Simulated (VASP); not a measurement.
# TiO₂, self-consistent run: which settings are enough?

TiO₂, molecule in box, 3 atoms in the cell. RevPBE; PAW potentials O, Ti_sv (PBE set). VASP 6.6.1. The cell is changed on purpose: last atom moved by 0.05 Å along z.

Wanted: energy within 2 meV/atom.

What the run is for: energy; Accuracy asked: standard.

POSCAR:
```
TiO2
1.0
   11.0000000000      0.0000000000      0.0000000000
    0.0000000000     11.0000000000      0.0000000000
    0.0000000000      0.0000000000     11.0000000000
O Ti
2 1
Direct
    0.5910500000      0.5664909100      0.5585818200
    0.4113136400      0.4423454500      0.4476000000
    0.5195954500      0.4373272700      0.5528545400
```

The series start from Plane-wave cutoff (eV): 520; Bands in all (NBANDS): 23; Projection operators (LREAL): Auto, ROPT -0.00025; Use of symmetry (ISYM): defaults; Support grid and gradient cutoff: ADDGRID=False GGA_COMPAT=False. Each series keeps the choices made before it, and each single choice may use up half of a tolerance.

## Plane-wave cutoff (eV)

| Plane-wave cutoff (eV) | Energy less reference (meV/atom) | SCF iterations | Time (s) |
|---|---|---|---|
| 400 | -4.4 | 30 | 72 |
| 460 | 2.6 | 30 | 109 |
| 520 | 4.0 | 29 | 91 |
| 600 | 2.8 | 30 | 148 |
| 720 (reference) | 0.0 | 30 | 145 |

Chosen: 720; the next looser run is off by more than half of the tolerance, so convergence isn't shown beyond this value.

## Bands in all (NBANDS)

| Bands in all (NBANDS) | Energy less reference (meV/atom) | SCF iterations | Time (s) |
|---|---|---|---|
| 13 | 0.0 | 29 | 120 |
| 14 | 0.0 | 30 | 127 |
| 16 | 0.0 | 29 | 124 |
| 18 | 0.0 | 29 | 128 |
| 23 | 0.0 | 30 | 145 |
| 34 (reference) | 0.0 | 29 | 177 |

Chosen: 13, the loosest value from which every tighter one stays within half of the tolerance.

## Projection operators (LREAL)

| Projection operators (LREAL) | Energy less reference (meV/atom) | SCF iterations | Time (s) |
|---|---|---|---|
| Auto, ROPT -0.005 | -9.3 | 29 | 124 |
| Auto, ROPT -0.002 | -2.9 | 29 | 130 |
| Auto, ROPT -0.001 | 1.0 | 29 | 124 |
| Auto, ROPT -0.0005 | 0.5 | 29 | 122 |
| Auto, ROPT -0.00025 | -0.2 | 29 | 120 |
| Auto, ROPT -0.0001 | 0.1 | 29 | 128 |
| False (reference) | 0.0 | 29 | 127 |

Chosen: Auto, ROPT -0.0005.

## Use of symmetry (ISYM)

| Use of symmetry (ISYM) | Energy less reference (meV/atom) | SCF iterations | Time (s) |
|---|---|---|---|
| defaults | 0.0 | 29 | 122 |
| ISYM=1 | 0.0 | 29 | 132 |
| ISYM=0 | 0.0 | 29 | 124 |
| ISYM=-1 | 0.0 | 29 | 126 |

Chosen: defaults; no other choice that stays within half of the tolerance saves 30 % of the time.

## All choices together

| Input | Energy less reference (meV/atom) | Time (s) |
|---|---|---|
| the program's defaults (naive) | -1.0 | 14 |
| chosen settings | 0.5 | 122 |
| reference settings throughout | 0.0 | 192 |

The chosen settings stay within the tolerance of the reference run, but the reference itself isn't shown to be converged in: Plane-wave cutoff (eV).

## The input

INCAR:
```
SYSTEM = TiO2
ADDGRID = .False.
ALGO = Normal
EDIFF = 1E-6
EFERMI = MIDGAP
ENCUT = 720
GGA = RE
GGA_COMPAT = .False.
ISIF = 0
ISMEAR = 0
LASPH = .True.
LCHARG = .False.
LREAL = Auto
LWAVE = .False.
NBANDS = 13
NELM = 120
NELMDL = -8
PREC = Accurate
ROPT = -0.0005 -0.0005
SIGMA = 0.03
```

KPOINTS:
```
k-points
0
Gamma
  1 1 1
```

Commands:
```
cat potpaw_PBE.64/O/POTCAR potpaw_PBE.64/Ti_sv/POTCAR > POTCAR
mpirun -np 1 vasp_gam > vasp.out
```

The naive input happens to agree within the tolerance here, in 14 s.

The chosen input took VASP 6.6.1 122 s on 1 core (Intel Xeon 6975P-C (Granite Rapids)), a shared host.

## An input that fails: too few bands

VASP's message: The number of bands is not sufficient to hold all electrons. I am sorry, but this calculation does not make sense. If you want to calculate only selected states, you need to set either EFERMI or EREF. EREF specifies around which energy states are supposed to be calculated. I found NBANDS = 11, NELECT = ….

Changes against the starting input:
```
- NELM = 120
- NBANDS = 23
+ NELM = 86
+ NBANDS = 11
```
